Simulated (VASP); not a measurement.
Computed with PBE GGA with D3 dispersion (Becke-Johnson damping), VASP's PBE PAW potentials (set 64) (plane waves; VASP).

VASP ran on this input.

### KPOINTS
```
K-points
0
G
  7 7 1
```

POSCAR:
```
Sb slab of C/Sb
1
    4.2608450000     0.0000000000     0.0000000000
   -2.1304220000     3.6900000000     0.0000000000
    0.0000000000     0.0000000000    20.2630900000
Sb
4
Direct
  0.0000000000   0.0000000000   0.3701310000
  0.3333330000   0.6666670000   0.4444740000
  0.6666670000   0.3333330000   0.5555260000
  0.0000000000   0.0000000000   0.6298690000
```

### INCAR
```
! general
SYSTEM  = Sb slab of C/Sb
PREC    = Normal
ENCUT   = 450   ! plane-wave cut-off (eV)
LREAL   = Auto
LASPH   = T   ! aspherical one-centre terms
SYMPREC = 1E-4

! electronic loop
EDIFF   = 1E-5   ! SCF stop (eV)
NELM    = 100
NELMIN  = 4
ALGO    = Normal   ! blocked Davidson
LMAXMIX = 4

! smearing
ISMEAR  = 1   ! Methfessel-Paxton
SIGMA   = 0.1   ! width (eV)

! functional
GGA     = PE
IVDW    = 12

! ions
IBRION  = 2   ! conjugate gradients
NSW     = 70
ISIF    = 2
EDIFFG  = -0.03

! output
LWAVE   = T
LCHARG  = F

! other
LDIPOL  = T
IDIPOL  = 3
DIPOL   = 0.5 0.5 0.5
```

POTCAR, in this order: Sb (PBE.64 set). Program: vasp_std.

What VASP printed:

### OSZICAR
```
...
       N       E                     dE             d eps       ncg     rms          rms(c)
DAV:   1    -0.162790914955E+02    0.32866E-06   -0.32802E-09   112   0.349E-04    0.232E-05
DAV:   2    -0.162790914970E+02   -0.15377E-08   -0.30793E-10   112   0.102E-04    0.874E-06
DAV:   3    -0.162790914980E+02   -0.93485E-09   -0.33630E-11   112   0.386E-05    0.337E-06
DAV:   4    -0.162790914988E+02   -0.79490E-09    0.13779E-11   112   0.181E-05
  23 F= -.17612032E+02 E0= -.17612414E+02  d E =-.344301E-05
       N       E                     dE             d eps       ncg     rms          rms(c)
DAV:   1    -0.162790917056E+02   -0.20764E-06   -0.88349E-10   112   0.182E-04    0.121E-05
DAV:   2    -0.162790917048E+02    0.77353E-09   -0.87384E-11   112   0.536E-05    0.450E-06
DAV:   3    -0.162790917044E+02    0.40814E-09    0.11285E-11   112   0.208E-05    0.173E-06
DAV:   4    -0.162790917039E+02    0.49567E-09    0.70546E-12   112   0.996E-06
  24 F= -.17612032E+02 E0= -.17612414E+02  d E =-.338818E-05
       N       E                     dE             d eps       ncg     rms          rms(c)
DAV:   1    -0.162787785972E+02    0.31311E-03   -0.67678E-04   224   0.156E-01    0.936E-03
DAV:   2    -0.162787817212E+02   -0.31239E-05   -0.39492E-05   278   0.333E-02    0.284E-03
DAV:   3    -0.162787821320E+02   -0.41083E-06   -0.11368E-06   118   0.797E-03    0.150E-03
DAV:   4    -0.162787824867E+02   -0.35473E-06   -0.38734E-07   112   0.440E-03
  25 F= -.17611922E+02 E0= -.17612304E+02  d E =0.109651E-03
       N       E                     dE             d eps       ncg     rms          rms(c)
DAV:   1    -0.162789619172E+02   -0.17979E-03   -0.22473E-04   224   0.898E-02    0.536E-03
DAV:   2    -0.162789621790E+02   -0.26178E-06   -0.11303E-05   124   0.187E-02    0.192E-03
DAV:   3    -0.162789619160E+02    0.26302E-06   -0.11022E-06   112   0.776E-03    0.741E-04
DAV:   4    -0.162789617606E+02    0.15536E-06   -0.29447E-07   112   0.393E-03
  26 F= -.17611986E+02 E0= -.17612368E+02  d E =0.456172E-04
       N       E                     dE             d eps       ncg     rms          rms(c)
DAV:   1    -0.162790276169E+02   -0.65701E-04   -0.30996E-05   236   0.334E-02    0.196E-03
DAV:   2    -0.162790275429E+02    0.73938E-07   -0.17324E-06   112   0.755E-03    0.700E-04
DAV:   3    -0.162790274270E+02    0.11590E-06   -0.19793E-07   112   0.339E-03    0.310E-04
DAV:   4    -0.162790273610E+02    0.66011E-07   -0.57226E-08   112   0.179E-03
  27 F= -.17612009E+02 E0= -.17612391E+02  d E =0.225985E-04
       N       E                     dE             d eps       ncg     rms          rms(c)
DAV:   1    -0.162790602051E+02   -0.32778E-04   -0.73609E-06   112   0.166E-02    0.109E-03
DAV:   2    -0.162790601613E+02    0.43797E-07   -0.80036E-07   112   0.534E-03    0.368E-04
DAV:   3    -0.162790601254E+02    0.35960E-07   -0.96476E-08   112   0.231E-03    0.166E-04
DAV:   4    -0.162790600936E+02    0.31754E-07   -0.23559E-08   112   0.121E-03
  28 F= -.17612021E+02 E0= -.17612403E+02  d E =0.110540E-04
       N       E                     dE             d eps       ncg     rms          rms(c)
DAV:   1    -0.162790763368E+02   -0.16211E-04   -0.18251E-06   112   0.828E-03    0.532E-04
DAV:   2    -0.162790763045E+02    0.32332E-07   -0.20006E-07   112   0.271E-03    0.188E-04
DAV:   3    -0.162790762818E+02    0.22687E-07   -0.27125E-08   112   0.122E-03    0.895E-05
DAV:   4    -0.162790762625E+02    0.19237E-07   -0.72470E-09   112   0.673E-04
  29 F= -.17612026E+02 E0= -.17612409E+02  d E =0.533987E-05
       N       E                     dE             d eps       ncg     rms          rms(c)
DAV:   1    -0.162790842628E+02   -0.79811E-05   -0.44216E-07   112   0.408E-03    0.260E-04
DAV:   2    -0.162790842447E+02    0.18125E-07   -0.49229E-08   112   0.135E-03    0.925E-05
DAV:   3    -0.162790842323E+02    0.12420E-07   -0.70244E-09   112   0.621E-04    0.448E-05
DAV:   4    -0.162790842223E+02    0.10012E-07   -0.19589E-09   112   0.350E-04
  30 F= -.17612029E+02 E0= -.17612412E+02  d E =0.252466E-05
       N       E                     dE             d eps       ncg     rms          rms(c)
DAV:   1    -0.162790881529E+02   -0.39206E-05   -0.10668E-07   112   0.201E-03    0.127E-04
DAV:   2    -0.162790881433E+02    0.95575E-08   -0.11948E-08   112   0.671E-04    0.454E-05
DAV:   3    -0.162790881370E+02    0.63307E-08   -0.17220E-09   112   0.310E-04    0.224E-05
DAV:   4    -0.162790881321E+02    0.49506E-08   -0.49721E-10   112   0.177E-04
  31 F= -.17612030E+02 E0= -.17612413E+02  d E =0.114114E-05
       N       E                     dE             d eps       ncg     rms          rms(c)
DAV:   1    -0.162790900606E+02   -0.19235E-05   -0.25663E-08   112   0.984E-04    0.624E-05
DAV:   2    -0.162790900557E+02    0.48759E-08   -0.28838E-09   112   0.331E-04    0.223E-05
DAV:   3    -0.162790900526E+02    0.30363E-08   -0.42703E-10   112   0.154E-04    0.110E-05
DAV:   4    -0.162790900502E+02    0.24676E-08   -0.10670E-10   112   0.885E-05
  32 F= -.17612031E+02 E0= -.17612414E+02  d E =0.462254E-06
       N       E                     dE             d eps       ncg     rms          rms(c)
DAV:   1    -0.162790909957E+02   -0.94310E-06   -0.61755E-09   112   0.483E-04    0.305E-05
DAV:   2    -0.162790909933E+02    0.23911E-08   -0.68537E-10   112   0.163E-04    0.109E-05
DAV:   3    -0.162790909919E+02    0.14272E-08   -0.93723E-11   112   0.759E-05    0.545E-06
DAV:   4    -0.162790909907E+02    0.12576E-08   -0.19311E-11   112   0.438E-05
  33 F= -.17612032E+02 E0= -.17612414E+02  d E =0.129316E-06
       N       E                     dE             d eps       ncg     rms          rms(c)
DAV:   1    -0.162790914541E+02   -0.46219E-06   -0.14806E-09   112   0.237E-04    0.150E-05
DAV:   2    -0.162790914530E+02    0.11016E-08   -0.15538E-10   112   0.799E-05    0.535E-06
DAV:   3    -0.162790914522E+02    0.78649E-09   -0.16674E-11   112   0.374E-05    0.266E-06
DAV:   4    -0.162790914517E+02    0.53490E-09    0.39127E-13   112   0.217E-05
  34 F= -.17612032E+02 E0= -.17612414E+02  d E =-.339212E-07
       N       E                     dE             d eps       ncg     rms          rms(c)
DAV:   1    -0.162790916433E+02   -0.19108E-06   -0.33174E-10   112   0.116E-04    0.726E-06
DAV:   2    -0.162790916427E+02    0.54604E-09   -0.20728E-11   112   0.392E-05    0.261E-06
DAV:   3    -0.162790916424E+02    0.39120E-09    0.22208E-12   112   0.184E-05    0.133E-06
DAV:   4    -0.162790916421E+02    0.23192E-09    0.17630E-12   112   0.107E-05
  35 F= -.17612032E+02 E0= -.17612414E+02  d E =-.784254E-07
       N       E                     dE             d eps       ncg     rms          rms(c)
DAV:   1    -0.162790915637E+02    0.78669E-07   -0.75910E-11   112   0.577E-05    0.407E-06
DAV:   2    -0.162790915641E+02   -0.39643E-09    0.27724E-12   112   0.170E-05    0.157E-06
DAV:   3    -0.162790915641E+02   -0.65825E-10    0.13070E-11   112   0.650E-06    0.648E-07
DAV:   4    -0.162790915644E+02   -0.21203E-09   -0.23518E-12   112   0.324E-06
  36 F= -.17612032E+02 E0= -.17612414E+02  d E =-.736304E-07
       N       E                     dE             d eps       ncg     rms          rms(c)
DAV:   1    -0.162790916213E+02   -0.57117E-07   -0.13411E-11   112   0.291E-05    0.202E-06
DAV:   2    -0.162790916211E+02    0.17064E-09    0.77785E-12   112   0.863E-06    0.751E-07
DAV:   3    -0.162790916211E+02    0.40473E-10    0.26920E-12   112   0.344E-06    0.323E-07
DAV:   4    -0.162790916210E+02    0.10016E-09    0.13539E-11   112   0.180E-06
  37 F= -.17612032E+02 E0= -.17612414E+02  d E =-.930129E-07
```

OUTCAR:
```
------------------------ aborting loop because EDIFF is reached ----------------------------------------
 Edisp (eV)   -1.33294
  FORCE on cell =-STRESS in cart. coord.  units (eV):
  Direction    XX          YY          ZZ          XY          YZ          ZX
  --------------------------------------------------------------------------------------
  Total      -0.74675    -0.74675     0.11017    -0.00000     0.00000     0.00000
  in kB      -3.75541    -3.75541     0.55403    -0.00000     0.00000     0.00000
  external pressure =       -2.32 kB  Pullay stress =        0.00 kB
  volume of cell :      318.59
      direct lattice vectors                 reciprocal lattice vectors
     4.260845000  0.000000000  0.000000000     0.234695231  0.135501323  0.000000000
    -2.130422000  3.690000000  0.000000000     0.000000000  0.271002710  0.000000000
     0.000000000  0.000000000 20.263090000     0.000000000  0.000000000  0.049350815
 POSITION                                       TOTAL-FORCE (eV/Angst)
 -----------------------------------------------------------------------------------
      0.00000      0.00000      7.45999         0.000000      0.000000     -0.024304
     -0.00000      2.46000      9.02084         0.000000     -0.000000     -0.013083
      2.13042      1.23000     11.24225        -0.000000      0.000000      0.013083
      0.00000      0.00000     12.80310         0.000000      0.000000      0.024304
 -----------------------------------------------------------------------------------
    total drift:                                0.000000      0.000000      0.000000
  FREE ENERGIE OF THE ION-ELECTRON SYSTEM (eV)
  ---------------------------------------------------
  free  energy   TOTEN  =       -17.6120317324 eV

  energy  without entropy=      -17.6131795553  energy(sigma->0) =      -17.61241434

 reached required accuracy - stopping structural energy minimisation
```
(Selected blocks of OUTCAR.)

### CONTCAR
```
Sb slab of C/Sb
   1.00000000000000
     4.2608449999999998    0.0000000000000000    0.0000000000000000
    -2.1304219999999998    3.6899999999999999    0.0000000000000000
     0.0000000000000000    0.0000000000000000   20.2630899999999983
  Sb
     4
Direct
     0.0000000000000000    0.0000000000000000    0.3681563990290687
     0.3333330000000032    0.6666669999999968    0.4451860346624383
     0.6666669999999968    0.3333330000000032    0.5548139653375614
     0.0000000000000000    0.0000000000000000    0.6318436009709313
```

The cell is a thin slab with vacuum, two bilayers built from Sb (a7). Its in-plane lattice is held at graphite's √3 × √3 cell to match a C/Sb contact, not at antimony's own, so the slab is strained and only the atoms relax.
